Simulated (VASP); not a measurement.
Level of theory: PBEsol GGA, VASP's PBE PAW potentials (set 64) (plane waves; VASP 6.6.1).

Input for VASP

**INCAR**
```
ISIF = 3
ENCUT = 520
EDIFFG = -0.01
LMAXMIX = 4
LASPH = T   ! aspherical one-centre terms
LREAL = F
GGA = PS
ALGO = Normal
LCHARG = F
ISMEAR = 0
NSW = 60
SIGMA = 0.05   ! width (eV)
LWAVE = F
SYSTEM = Li2Se
EDIFF = 1E-6   ! SCF stop (eV)
NELM = 100   ! most electronic steps
IBRION = 2
PREC = Accurate
```

### KPOINTS
```
Automatic mesh
0
Gamma
7 7 7
0 0 0
```

**POSCAR**
```
Li2Se
1.0
  0.0000000000   2.9743136786   2.9743136786
  2.9743136786   0.0000000000   2.9743136786
  2.9743136786   2.9743136786   0.0000000000
Li Se
2 1
direct
  0.2500000000   0.2500000000   0.2500000000
  0.7500000000   0.7500000000   0.7500000000
  0.0000000000   0.0000000000   0.0000000000
```

POTCAR, in this order: Li_sv Se (PBE.64 set). Program: vasp_std.

What VASP printed:

OUTCAR:
```
 ion  position               nearest neighbor table
   1  0.250  0.250  0.250-   3 2.58   3 2.58   3 2.58   3 2.58
   2  0.750  0.750  0.750-   3 2.58   3 2.58   3 2.58   3 2.58
   3  0.000  0.000  0.000-   2 2.58   2 2.58   2 2.58   1 2.58   2 2.58   1 2.58   1 2.58   1 2.58
  LATTYP: Found a face centered cubic cell.
 ALAT       =     5.9486273572
 Subroutine PRICEL returns:
 Original cell was already a primitive cell.
 Subroutine GETGRP returns: Found 48 space group operations
The static configuration has the point symmetry O_h .
The dynamic configuration has the point symmetry O_h .
 Subroutine INISYM returns: Found 48 space group operations
 Subroutine IBZKPT returns following result:
 Found     20 irreducible k-points:

 Following reciprocal coordinates:
            Coordinates               Weight
  0.000000  0.000000  0.000000      1.000000
  0.142857  0.000000  0.000000      8.000000
  0.285714  0.000000  0.000000      8.000000
  0.428571  0.000000  0.000000      8.000000
  0.142857  0.142857  0.000000      6.000000
  0.285714  0.142857  0.000000     24.000000
  0.428571  0.142857  0.000000     24.000000
 -0.428571  0.142857  0.000000     24.000000
...
```

### OSZICAR
```
       N       E                     dE             d eps       ncg     rms          rms(c)
DAV:   1     0.349649829592E+02    0.34965E+02   -0.56761E+03   400   0.117E+03
DAV:   2    -0.592067696652E+01   -0.40886E+02   -0.38957E+02   514   0.183E+02
DAV:   3    -0.115436589474E+02   -0.56230E+01   -0.56095E+01   702   0.526E+01
DAV:   4    -0.117632058879E+02   -0.21955E+00   -0.21938E+00   594   0.115E+01
DAV:   5    -0.117657874133E+02   -0.25815E-02   -0.25814E-02   614   0.125E+00    0.276E+00
DAV:   6    -0.115807469783E+02    0.18504E+00   -0.30906E-01   422   0.243E+00    0.169E+00
DAV:   7    -0.115564248136E+02    0.24322E-01   -0.14921E-01   552   0.185E+00    0.682E-01
DAV:   8    -0.115594610837E+02   -0.30363E-02   -0.17245E-02   520   0.981E-01    0.185E-01
DAV:   9    -0.115594335415E+02    0.27542E-04   -0.12856E-03   570   0.195E-01    0.928E-02
DAV:  10    -0.115595814444E+02   -0.14790E-03   -0.23889E-04   436   0.113E-01    0.318E-02
DAV:  11    -0.115595823737E+02   -0.92930E-06   -0.15612E-05   558   0.349E-02    0.116E-02
DAV:  12    -0.115595839261E+02   -0.15524E-05   -0.26198E-06   430   0.130E-02    0.285E-03
DAV:  13    -0.115595838469E+02    0.79140E-07   -0.16814E-07   252   0.463E-03
   1 F= -.11559584E+02 E0= -.11559584E+02  d E =-.115596E+02
```

**OUTCAR**
```
------------------------ aborting loop because EDIFF is reached ----------------------------------------
  FORCE on cell =-STRESS in cart. coord.  units (eV):
  Direction    XX          YY          ZZ          XY          YZ          ZX
  --------------------------------------------------------------------------------------
  Total       -0.0077718     -0.0077718     -0.0077718     -0.0000000      0.0000000      0.0000000
  in kB       -0.2366142     -0.2366142     -0.2366142     -0.0000000      0.0000000      0.0000000
  external PRESSURE =      -0.2366142 kB  Pullay stress =       0.0000000 kB
  volume of cell :       52.62
      direct lattice vectors                 reciprocal lattice vectors
     0.000000000  2.974313679  2.974313679    -0.168106008  0.168106008  0.168106008
     2.974313679  0.000000000  2.974313679     0.168106008 -0.168106008  0.168106008
     2.974313679  2.974313679  0.000000000     0.168106008  0.168106008 -0.168106008
 POSITION                                       TOTAL-FORCE (eV/Angst)
 -----------------------------------------------------------------------------------
      1.48716      1.48716      1.48716         0.000000      0.000000      0.000000
      4.46147      4.46147      4.46147        -0.000000     -0.000000     -0.000000
      0.00000      0.00000      0.00000        -0.000000     -0.000000      0.000000
 -----------------------------------------------------------------------------------
    total drift:                                0.000000     -0.000000      0.000000
  FREE ENERGIE OF THE ION-ELECTRON SYSTEM (eV)
  ---------------------------------------------------
  free  energy   TOTEN  =       -11.5595838469 eV

  energy  without entropy=      -11.5595838469  energy(sigma->0) =      -11.55958385

 reached required accuracy - stopping structural energy minimisation
```
(Selected blocks of OUTCAR.)

File OUTCAR:
```
 val. band max:        1.0821056023   @ k =   0.0000   0.0000   0.0000

 cond. band min:       4.0305852125   @ k =   0.4286   0.4286   0.0000


 Fermi energy:         1.3251680142

 k-point     1 :       0.0000    0.0000    0.0000
  band No.  band energies     occupation
      1     -42.9034      2.00000
      2     -42.8741      2.00000
      3     -10.4013      2.00000
      4       1.0821      2.00000
      5       1.0821      2.00000
      6       1.0821      2.00000
      7       4.4452      0.00000
      8       6.6596      0.00000
      9       6.6596      0.00000
     10       6.6596      0.00000

 k-point     2 :       0.1429    0.0000    0.0000
  band No.  band energies     occupation
      1     -42.9018      2.00000
      2     -42.8756      2.00000
      3     -10.3352      2.00000
      4       0.2318      2.00000
      5       0.9582      2.00000
      6       0.9582      2.00000
      7       5.0527      0.00000
      8       6.9542      0.00000
      9       6.9542      0.00000
     10       7.1649      0.00000

 k-point     3 :       0.2857    0.0000    0.0000
  band No.  band energies     occupation
      1     -42.8975      2.00000
      2     -42.8794      2.00000
      3     -10.1761      2.00000
      4      -1.0533      2.00000
      5       0.7176      2.00000
      6       0.7176      2.00000
      7       5.7577      0.00000
      8       7.2110      0.00000
      9       7.2110      0.00000
     10       8.2405      0.00000

 k-point     4 :       0.4286    0.0000    0.0000
  band No.  band energies     occupation
      1     -42.8915      2.00000
      2     -42.8851      2.00000
      3     -10.0361      2.00000
      4      -1.8459      2.00000
      5       0.5526      2.00000
      6       0.5526      2.00000
      7       6.1694      0.00000
      8       7.0223      0.00000
      9       7.0223      0.00000
     10       8.8981      0.00000

 k-point     5 :       0.1429    0.1429    0.0000
...
```

The compound is Li2Se in the antifluorite structure. It was relaxed first. The start is the result of an earlier pass.
